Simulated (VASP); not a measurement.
Method: PBE GGA, VASP's PBE PAW potentials (set 64) (plane waves; VASP).

A VASP calculation is set up with these files.

**KPOINTS**
```
Automatic mesh
0
Gamma
6 4 1
0 0 0
```

**INCAR**
```
SYSTEM  =  Rb(211) slab
PREC  =  Normal; ENCUT  =  400; LREAL  =  .FALSE.
LASPH  =  .TRUE.
EDIFF  =  1E-6; NELM  =  100; NELMIN  =  4
ALGO  =  Normal; LMAXMIX  =  4
ISMEAR  =  1; SIGMA  =  0.1
GGA  =  PE
LWAVE  =  .FALSE.; LCHARG  =  .FALSE.; LORBIT  =  11
LVHAR  =  .TRUE.
DIPOL  =  0.5 0.5 0.5
LDIPOL  =  .TRUE.; IDIPOL  =  3
```

**POSCAR**
```
Rb(211) slab
1
    4.9124311498     0.0000000000     0.0000000000
    0.0000000000     8.0219660816     0.0000000000
    0.0000000000     0.0000000000    24.3224005436
Rb
4
Direct
  0.4435574475   0.7500000000   0.3753008762
  0.9149977818   0.2500000000   0.4393029679
  0.0850022182   0.7500000000   0.5606970321
  0.5564425525   0.2500000000   0.6246991238
```

POTCAR, in this order: Rb_sv (PBE.64 set). Program: vasp_std. Read from the step before: WAVECAR.

Output

File OSZICAR:
```
       N       E                     dE             d eps       ncg     rms          rms(c)
DAV:   1    -0.328202610980E+01   -0.32820E+01   -0.87671E-06   564   0.160E-02    0.200E-03
DAV:   2    -0.328202600602E+01    0.10377E-06   -0.77255E-07   426   0.482E-03    0.123E-03
DAV:   3    -0.328202594947E+01    0.56557E-07   -0.49918E-07   330   0.409E-03    0.386E-04
DAV:   4    -0.328202594205E+01    0.74137E-08   -0.49487E-08   330   0.134E-03
   1 F= -.32820259E+01 E0= -.32800825E+01  d E =-.583045E-02
```

**OUTCAR**
```
------------------------ aborting loop because EDIFF is reached ----------------------------------------
  FORCE on cell =-STRESS in cart. coord.  units (eV):
  Direction    XX          YY          ZZ          XY          YZ          ZX
  --------------------------------------------------------------------------------------
  Total       -0.2016212      0.3225387     -0.0000274      0.0000000      0.0000000     -0.1004197
  in kB       -0.3370257      0.5391489     -0.0000458      0.0000000      0.0000000     -0.1678595
  external PRESSURE =       0.0673591 kB  Pullay stress =       0.0000000 kB
  volume of cell :      958.48
      direct lattice vectors                 reciprocal lattice vectors
     4.912431150  0.000000000  0.000000000     0.203565194  0.000000000  0.000000000
     0.000000000  8.021966082  0.000000000     0.000000000  0.124657720  0.000000000
     0.000000000  0.000000000 24.322400544     0.000000000  0.000000000  0.041114363
 POSITION                                       TOTAL-FORCE (eV/Angst)
 -----------------------------------------------------------------------------------
      2.17895      6.01647      9.12822         0.008134      0.000000     -0.006487
      4.49486      2.00549     10.68490         0.017026      0.000000      0.007980
      0.41757      6.01647     13.63750        -0.017026      0.000000     -0.007980
      2.73349      2.00549     15.19418        -0.008134      0.000000      0.006487
 -----------------------------------------------------------------------------------
    total drift:                                0.000000      0.000000      0.000000
  FREE ENERGIE OF THE ION-ELECTRON SYSTEM (eV)
  ---------------------------------------------------
  free  energy   TOTEN  =        -3.2820259421 eV

  energy  without entropy=       -3.2761954901  energy(sigma->0) =       -3.28008246

 total charge

# of ion       s       p       d       tot
------------------------------------------
    1        1.968   5.320   0.004   7.292
    2        1.966   5.323   0.005   7.293
    3        1.966   5.323   0.005   7.293
    4        1.968   5.320   0.004   7.292
--------------------------------------------------
tot          7.866  21.286   0.018  29.170
```
(Selected blocks of OUTCAR.)

The cell is a thin slab with vacuum, built from Rb (bcc): (211) face.
